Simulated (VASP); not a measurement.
Computed with PBE GGA with D3 dispersion (Becke-Johnson damping), VASP's PBE PAW potentials (set 64) (plane waves; VASP). For the first row: Numerical set-up: 520 eV cut-off, 8×8×8 Γ-centred mesh, Gaussian smearing of 0.050 eV, potentials Al Sb.

| system | energy (eV/atom) |
|---|---|
| AlSb (zinc blende) | -4.4198 |
| Al (fcc) | -4.0960 |
| Sb (a7) | -4.6045 |

The references are the elements' solids at the same level; no temperature or zero-point terms are added.  Spin-orbit coupling is left out.

Q: What is the formation energy per atom of AlSb?

A: The references average (1×(-4.0960) + 1×(-4.6045))/2 = -4.3502 eV, so the formation energy is -4.4198 − (-4.3502) = -0.070 eV/atom.
